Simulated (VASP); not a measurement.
Input:

```
Mo16O
1.0
    6.30283     0.00000     0.00000
    3.15142     4.45678     0.00000
    0.00000     0.00000    20.69146
Mo O
16 1
Cartesian
  0.00000   2.22839   7.00315
  3.15142   2.22839   7.00315
  1.57571   4.45678   7.00315
  4.72713   4.45678   7.00315
  0.00000   0.00000   9.23154
  3.15142   0.00000   9.23154
  1.57571   2.22839   9.23154
  4.72713   2.22839   9.23154
  0.00000   2.22839  11.45992
  3.15142   2.22839  11.45992
  1.57571   4.45678  11.45992
  4.72713   4.45678  11.45992
  0.00000   0.00000  13.68831
  3.15142   0.00000  13.68831
  1.57571   2.22839  13.68831
  4.72713   2.22839  13.68831
  0.78785   1.11419  15.33906
```

The numbers are results of PBE GGA, VASP's PBE PAW potentials (set 64) (plane waves; VASP), not measurements. Settings: PREC = Normal, EDIFF = 1E-5, 400 eV cut-off, 5×6×1 Γ-centred mesh, first-order Methfessel-Paxton smearing of 0.10 eV, potentials Mo O.

Question: The ions are relaxed. Predict the relaxed structure.

Answer: 
```
Mo16O
1.0
    6.30283     0.00000     0.00000
    3.15142     4.45678     0.00000
    0.00000     0.00000    20.69146
Mo O
16 1
Direct
  0.75175   0.49959   0.34296
  0.25105   0.49861   0.34313
  0.74895   0.00139   0.34313
  0.24825   0.00041   0.34296
  0.00182   0.99932   0.44560
  0.50115   0.99982   0.44557
  0.99818   0.50068   0.44560
  0.49885   0.50018   0.44557
  0.75478   0.49233   0.55442
  0.24753   0.50460   0.55488
  0.75247   0.99540   0.55488
  0.24522   0.00767   0.55442
  0.01832   0.98315   0.66380
  0.51863   0.98763   0.65511
  0.98168   0.51685   0.66380
  0.48137   0.51237   0.65511
  0.00000   0.25000   0.73036
```

Question: How much energy does the relaxation gain?

Answer: The energy (σ→0) changes by -50.6 meV/atom, in 16 ionic steps.

The cell is a thin slab with vacuum, built from Mo (bcc): (110) face, O adsorbed.
